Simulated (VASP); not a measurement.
# CuGe2 (P6/mmm) in VASP: notebook

One crystal, CuGe2, is run at these levels: PBE; tasks: single point, relaxation of cell and atoms.

Everything below comes from runs of VASP 6.6.1. Logs are shortened: lines on timing, memory, paths and dates and some standing lists are left out, and cuts for length are marked.

### 1 The structure

Symmetry: P6/mmm, No. 191, hexagonal system. The conventional cell has a = 4.643 Å, b = 4.643 Å, c = 2.699 Å, α = 90.00°, β = 90.00°, γ = 120.00°. Cu (site symmetry 6/mmm) has 2 Cu at 2.70 Å and 12 Ge at 3.00 Å as nearest neighbours. Ge (site symmetry -6m2) has 5 Ge at 2.68 to 2.70 Å and 6 Cu at 3.00 Å as nearest neighbours.

The cell was built by a generator and needn't be a form met in nature.

### 2 Single point, PBE

The input, INCAR:

```
PREC = Accurate
ENCUT = 520
EDIFF = 1E-6
ISMEAR = 0
SIGMA = 0.1
LREAL = F
LASPH = T
NELM = 100
ALGO = Normal
ISIF = 2
LWAVE = F
LCHARG = F
GGA = PE
NBANDS = 26
```

The input, KPOINTS:

```
Automatic mesh
0
Gamma
  12 12 16
```

The input, POSCAR:

```
CuGe2
1.0
    4.6431082749      0.0000000000      0.0000000000
   -2.3215541375      4.0210497186      0.0000000000
    0.0000000000      0.0000000000      2.6991109736
Cu Ge
1 2
Direct
    0.0000000000      0.0000000000      0.0000000000
    0.3333333333      0.6666666667      0.5000000000
    0.6666666667      0.3333333333      0.5000000000
```

Potentials or basis: VASP PAW PBE potentials, release 64 (Cu, Ge_d).

On the command line:

```
> cat potpaw_PBE.64/Cu/POTCAR potpaw_PBE.64/Ge_d/POTCAR > POTCAR
> mpirun -np 1 vasp_std > vasp.out
```

OUTCAR:

```text
PREC = Accurate
   ENCUT = 520
   EDIFF = 1E-6
   ISMEAR = 0
   LREAL = F
   LASPH = T
   NELM = 100
   ISIF = 2
   GGA = PE

 ion  position               nearest neighbor table
   1  0.000  0.000  0.000-
   2  0.333  0.667  0.500-   3 2.68   3 2.68   3 2.68
   3  0.667  0.333  0.500-   2 2.68   2 2.68   2 2.68

  LATTYP: Found a hexagonal cell.
 ALAT       =     4.6431082749
 C/A-ratio  =     0.5813155356

  Lattice vectors:

 A1 = (   4.6431082749,   0.0000000000,   0.0000000000)
 A2 = (  -2.3215541375,   4.0210497186,   0.0000000000)
 A3 = (   0.0000000000,   0.0000000000,   2.6991109736)

Analysis of symmetry for initial positions (statically):
=====================================================================
 Subroutine PRICEL returns:
 Original cell was already a primitive cell.

 Routine SETGRP: Setting up the symmetry group for a
 hexagonal supercell.

 Subroutine GETGRP returns: Found 24 space group operations
 (whereof 24 operations were pure point group operations)
 out of a pool of 24 trial point group operations.

The static configuration has the point symmetry D_6h.

Analysis of symmetry for dynamics (positions and initial velocities):
=====================================================================
 Subroutine PRICEL returns:
 Original cell was already a primitive cell.

 Routine SETGRP: Setting up the symmetry group for a
 hexagonal supercell.

 Subroutine GETGRP returns: Found 24 space group operations
 (whereof 24 operations were pure point group operations)
 out of a pool of 24 trial point group operations.

The dynamic configuration has the point symmetry D_6h.

 Subroutine INISYM returns: Found 24 space group operations
 (whereof 24 operations are pure point group operations),
 and found     1 'primitive' translations

----------------------------------------------------------------------------------------

                                     Primitive cell

  volume of cell :      50.3929

  direct lattice vectors                    reciprocal lattice vectors
     4.643108275  0.000000000  0.000000000     0.215372966  0.124345640  0.000000000
    -2.321554138  4.021049719  0.000000000     0.000000000  0.248691280  0.000000000
     0.000000000  0.000000000  2.699110974     0.000000000  0.000000000  0.370492362

  length of vectors
     4.643108275  4.643108275  2.699110974     0.248691280  0.248691280  0.370492362

  position of ions in fractional coordinates (direct lattice)
     0.000000000  0.000000000  0.000000000
     0.333333333  0.666666667  0.500000000
     0.666666667  0.333333333  0.500000000

  ion indices of the primitive-cell ions
   primitive index   ion index
                 1           1
                 2           2
                 3           3

----------------------------------------------------------------------------------------

 KPOINTS: Automatic mesh

Automatic generation of k-mesh.
 Grid dimensions read from file:
 generate k-points for:   12   12   16

 Generating k-lattice:

  Cartesian coordinates                     Fractional coordinates (reciprocal lattice)
     0.017947747  0.010362137  0.000000000     0.083333333  0.000000000  0.000000000
     0.000000000  0.020724273  0.000000000     0.000000000  0.083333333  0.000000000
     0.000000000  0.000000000  0.023155773     0.000000000  0.000000000  0.062500000

  Length of vectors
     0.020724273  0.020724273  0.023155773

  Shift w.r.t. Gamma in fractional coordinates (k-lattice)
     0.000000000  0.000000000  0.000000000

 Subroutine IBZKPT returns following result:
 ===========================================

 Found    171 irreducible k-points:

 Following reciprocal coordinates:
            Coordinates               Weight
  0.000000  0.000000  0.000000      1.000000
  0.083333 -0.000000  0.000000      6.000000
  0.166667  0.000000  0.000000      6.000000
  0.250000  0.000000  0.000000      6.000000
  0.333333  0.000000  0.000000      6.000000
  0.416667  0.000000  0.000000      6.000000
[... 16 lines left out ...]
  0.250000  0.000000  0.062500     12.000000
  0.333333  0.000000  0.062500     12.000000
 [... further k-points ...]
   k-points           NKPTS =    171   k-points in BZ     NKDIM =    171   number of bands    NBANDS=     26
   number of dos      NEDOS =    301   number of ions     NIONS =      3
   total plane-waves  NPLWV =  25920
   dimension x,y,z NGX =    36 NGY =   36 NGZ =   20
   dimension x,y,z NGXF=    72 NGYF=   72 NGZF=   40
   ions per type =               1   2
   NGX,Y,Z   is equivalent  to a cutoff of  12.89, 12.89, 12.32 a.u.
   NGXF,Y,Z  is equivalent  to a cutoff of  25.78, 25.78, 24.64 a.u.
 SYSTEM =  unknown system
   PREC   = accura    normal or accurate (medium, high low for compatibility)
   ISTART =      0    job   : 0-new  1-cont  2-samecut
   ICHARG =      2    charge: 1-file 2-atom 10-const
   ISPIN  =      1    spin polarized calculation?
   LNONCOLLINEAR =      F non collinear calculations
   LSORBIT =      F    spin-orbit coupling
   LASPH  =      T    aspherical Exc in radial PAW
   ENCUT  =  520.0 eV  38.22 Ry    6.18 a.u.   8.63  8.63  5.02*2*pi/ulx,y,z
   NELM   =    100;   NELMIN=  2; NELMDL= -5     # of ELM steps
   EDIFF  = 0.1E-05   stopping-criterion for ELM
   LREAL  =      F    real-space projection
   EDIFFG = 0.1E-04   stopping-criterion for IOM
   NSW    =      0    number of steps for IOM
   IBRION =     -1    ionic relax: 0-MD 1-quasi-New 2-CG
   NFREE  =      0    steps in history (QN), initial steepest desc. (CG)
   ISIF   =      2    stress and relaxation
   ISYM   =      2    0-nonsym 1-usesym 2-fastsym
   POTIM  = 0.5000    time-step for ionic-motion
   TEBEG  =    0.0;   TEEND  =   0.0 temperature during run
   PSTRESS=    0.0 pullay stress
   NELECT =      39.0000    total number of electrons
   NUPDOWN=      -1.0000    fix difference up-down
   EMIN   =  10.00;   EMAX   =-10.00  energy-range for DOS
   EFERMI =   0.00;   METHOD = LEGACY
   ISMEAR =     0;   SIGMA  =   0.10  broadening in eV -4-tet -1-fermi 0-gaus
   EFERMI_NEDOS =   21; number of points for ismear=-14 and -15
   IALGO  =     38    algorithm
   IMIX   =      4    mixing-type and parameters
     AMIX     =   0.40;   BMIX     =  1.00
     AMIX_MAG =   1.60;   BMIX_MAG =  1.00
  volume/ion in A,a.u.               =      16.80       113.36
  Fermi-wavevector in a.u.,A,eV,Ry     =   1.503050  2.840352 30.737720  2.259159
  Thomas-Fermi vector in A             =   2.614211
   LORBIT       =      0    0 simple, 1 ext, 2 COOP (PROOUT), +10 PAW based schemes
   GGA     = PE    functional components
   LHFCALC =     F    Hartree Fock is set to
   AEXX    =    0.0000 exact exchange contribution
   IVDW    =     0    specifies the selected vdW correction
   LEPSILON=     F    determine dielectric tensor
   LRPA    =     F    only Hartree local field effects (RPA)
 non-spin polarized calculation
 Gauss-broadening in eV      SIGMA  =   0.10
  energy-cutoff  :      520.00
  volume of cell :       50.39
 maximum number of plane-waves:      1396
 NGX is ok and might be reduce to    36
   NGX = 17   NGY = 17   NGZ = 11

 number of electron      38.9999952 magnetization

 Free energy of the ion-electron system (eV)
  ---------------------------------------------------
  ext. energy  EPLUGINS =         0.00000000
  ---------------------------------------------------
  free energy    TOTEN  =       -11.74075779 eV

  energy without entropy =      -11.73617420  energy(sigma->0) =      -11.73846599

 E-fermi :   6.8065     XC(G=0): -11.5346

 val. band max:        6.7960320476   @ k =   0.2500   0.0833   0.3750
 cond. band min:       6.8274418336   @ k =   0.1667   0.0833   0.2500
 fundamental gap:      0.0314097860
 Fermi energy:         6.8065083972

 k-point     1 :       0.0000    0.0000    0.0000
  band No.  band energies     occupation
      1     -17.9465      2.00000
      2     -17.8606      2.00000
      3     -17.8370      2.00000
      4     -17.8370      2.00000
      5     -17.7711      2.00000
      6     -17.7711      2.00000
[... 18 lines left out ...]
     25      18.4885      0.00000
     26      20.1279      0.00000

 k-point     2 :       0.0833   -0.0000    0.0000
  band No.  band energies     occupation
      1     -17.9458      2.00000
      2     -17.8660      2.00000
      3     -17.8414      2.00000
      4     -17.8347      2.00000
      5     -17.7686      2.00000
      6     -17.7664      2.00000
[... 18 lines left out ...]
     25      18.3541      0.00000
     26      19.4553      0.00000

 k-point     3 :       0.1667    0.0000    0.0000
  band No.  band energies     occupation
      1     -17.9438      2.00000
      2     -17.8774      2.00000
      3     -17.8513      2.00000
      4     -17.8317      2.00000
      5     -17.7657      2.00000
      6     -17.7625      2.00000
[... 18 lines left out ...]
     25      17.9938      0.00000
     26      18.4491      0.00000

 k-point     4 :       0.2500    0.0000    0.0000
  band No.  band energies     occupation
      1     -17.9406      2.00000
      2     -17.8901      2.00000
      3     -17.8620      2.00000
      4     -17.8303      2.00000
      5     -17.7667      2.00000
      6     -17.7599      2.00000
[... 18 lines left out ...]
     25      17.0757      0.00000
     26      17.4955      0.00000

 k-point     5 :       0.3333    0.0000    0.0000
  band No.  band energies     occupation
      1     -17.9363      2.00000
      2     -17.9020      2.00000
      3     -17.8709      2.00000
      4     -17.8300      2.00000
      5     -17.7677      2.00000
      6     -17.7569      2.00000
[... 18 lines left out ...]
     25      15.4712      0.00000
     26      16.9425      0.00000

 k-point     6 :       0.4167    0.0000    0.0000
  band No.  band energies     occupation
      1     -17.9311      2.00000
      2     -17.9121      2.00000
      3     -17.8766      2.00000
      4     -17.8302      2.00000
      5     -17.7683      2.00000
      6     -17.7543      2.00000
[... 427 lines left out ...]
 k-point    21 :       0.0833   -0.0000    0.0625
  band No.  band energies     occupation
      1     -17.9381      2.00000
      2     -17.8590      2.00000
      3     -17.8411      2.00000
      4     -17.8330      2.00000
      5     -17.7685      2.00000
      6     -17.7685      2.00000
[... 18 lines left out ...]
     25      18.7577      0.00000
     26      19.7248      0.00000

 k-point    22 :       0.1667    0.0000    0.0625
  band No.  band energies     occupation
      1     -17.9362      2.00000
      2     -17.8715      2.00000
      3     -17.8509      2.00000
      4     -17.8289      2.00000
      5     -17.7692      2.00000
      6     -17.7660      2.00000
[... 18 lines left out ...]
     25      17.6491      0.00000
     26      18.6451      0.00000

 k-point    23 :       0.2500    0.0000    0.0625
  band No.  band energies     occupation
      1     -17.9332      2.00000
      2     -17.8845      2.00000
      3     -17.8616      2.00000
      4     -17.8270      2.00000
      5     -17.7702      2.00000
      6     -17.7634      2.00000
[... 18 lines left out ...]
     25      16.6149      0.00000
     26      17.1317      0.00000

 k-point    24 :       0.3333    0.0000    0.0625
  band No.  band energies     occupation
      1     -17.9291      2.00000
      2     -17.8966      2.00000
      3     -17.8704      2.00000
      4     -17.8265      2.00000
      5     -17.7712      2.00000
      6     -17.7603      2.00000
[... 18 lines left out ...]
     25      15.5357      0.00000
     26      16.0110      0.00000

 [... further k-points ...]

------------------------ aborting loop because EDIFF is reached ----------------------------------------

  FORCE on cell =-STRESS in cart. coord.  units (eV):
  Direction    XX          YY          ZZ          XY          YZ          ZX
  --------------------------------------------------------------------------------------
  -------------------------------------------------------------------------------------
  Total       -0.0083787     -0.0083787      0.0096154      0.0000000     -0.0000000      0.0000000
  in kB       -0.2663907     -0.2663907      0.3057103      0.0000000     -0.0000000      0.0000000
  external PRESSURE =      -0.0756904 kB  Pullay stress =       0.0000000 kB

 VOLUME and BASIS-vectors are now :
 -----------------------------------------------------------------------------
  energy-cutoff  :      520.00
  volume of cell :       50.39
      direct lattice vectors                 reciprocal lattice vectors
     4.643108275  0.000000000  0.000000000     0.215372966  0.124345640  0.000000000
    -2.321554138  4.021049719  0.000000000     0.000000000  0.248691280  0.000000000
     0.000000000  0.000000000  2.699110974     0.000000000  0.000000000  0.370492362

 POSITION                                       TOTAL-FORCE (eV/Angst)
 -----------------------------------------------------------------------------------
      0.00000      0.00000      0.00000         0.000000      0.000000      0.000000
     -0.00000      2.68070      1.34956         0.000000      0.000000     -0.000000
      2.32155      1.34035      1.34956        -0.000000      0.000000      0.000000
 -----------------------------------------------------------------------------------
    total drift:                                0.000000      0.000000     -0.000000

  FREE ENERGIE OF THE ION-ELECTRON SYSTEM (eV)
  ---------------------------------------------------
  free  energy   TOTEN  =       -11.7407577904 eV

  energy  without entropy=      -11.7361741995  energy(sigma->0) =      -11.73846599
```

Wall time 74 s (1 thread of Intel Xeon 6975P-C (Granite Rapids), shared host); peak memory 0.32 GiB.

Results:

```yaml
Free_energy: -11.7408 eV
Pressure: 0.0 GPa
Band_gap_on_the_k_mesh: none (metal or under the smearing width)
```

### 3 Relaxation of cell and atoms, PBE

The input, INCAR:

```
PREC = Accurate ; ENCUT = 600
EDIFF = 1E-7 ; ISMEAR = 0
SIGMA = 0.1 ; LREAL = F
LASPH = T ; NELM = 100
ALGO = Normal ; ISIF = 3
LWAVE = F ; LCHARG = F
GGA = PE ; IBRION = 2
NSW = 100 ; EDIFFG = -0.01
```

KPOINTS is that of step 2.

The input, POSCAR:

```
CuGe2
1.0
    4.6395955570      0.0000000000      0.0000000000
   -2.3197977785      4.0180076156      0.0000000000
    0.0000000000      0.0000000000      2.7016884929
Cu Ge
1 2
Direct
    0.0000000000      0.0000000000      0.0000000000
    0.3333333333      0.6666666667      0.5000000000
    0.6666666667      0.3333333333      0.5000000000
```

Potentials or basis: VASP PAW PBE potentials, release 64 (Cu, Ge_d).

On the command line:

```
> cat potpaw_PBE.64/Cu/POTCAR potpaw_PBE.64/Ge_d/POTCAR > POTCAR
> mpirun -np 1 vasp_std > vasp.out
```

It took 2.8 min on 1 thread of Intel Xeon 6975P-C (Granite Rapids), shared host; peak memory 0.37 GiB.

Results (log left out):

| Property | Result |
| --- | --- |
| Free energy | -11.7409 eV |
| Relaxed volume | 16.83 Å³/atom |
| Relaxed cell | a = 4.644 Å, b = 4.644 Å, c = 2.702 Å, α = 90.00°, β = 90.00°, γ = 120.00° |
| Space group after relaxing (to 0.05 Å) | P6/mmm (No. 191) |
| Energy gained by relaxing | 0.0 meV/atom |
| Ionic steps | 2 |
| Pressure after relaxing | 0.0 GPa |
| Band gap on the k mesh | none (metal or under the smearing width) |

Final structure:
```
Cu Ge
1.0
     4.64449    0.00000    0.00000
    -2.32225    4.02225    0.00000
     0.00000    0.00000    2.70228
Cu Ge
1 2
Cartesian
  2.3222 4.0222 0.0000
  0.0000 2.6815 1.3511
  2.3222 1.3407 1.3511
```

Levels at points of the mesh, in eV from the Fermi level:
| k point | band 17 | band 18 | band 19 | band 20 | band 21 | band 22 | band 23 |
| --- | --- | --- | --- | --- | --- | --- | --- |
| (0.00, 0.00, 0.00) | -2.15 | -1.17 | -1.17 | -0.90 | -0.90 | 0.39 | 6.65 |
| (0.50, 0.00, 0.00) | -2.18 | -2.16 | -2.07 | 3.46 | 4.21 | 4.98 | 6.09 |
| (0.00, 0.00, 0.50) | -1.60 | -1.52 | -0.48 | -0.12 | -0.12 | 4.00 | 4.47 |
| (0.50, 0.00, 0.50) | -2.37 | -2.36 | -1.30 | -0.11 | -0.02 | 2.36 | 3.24 |
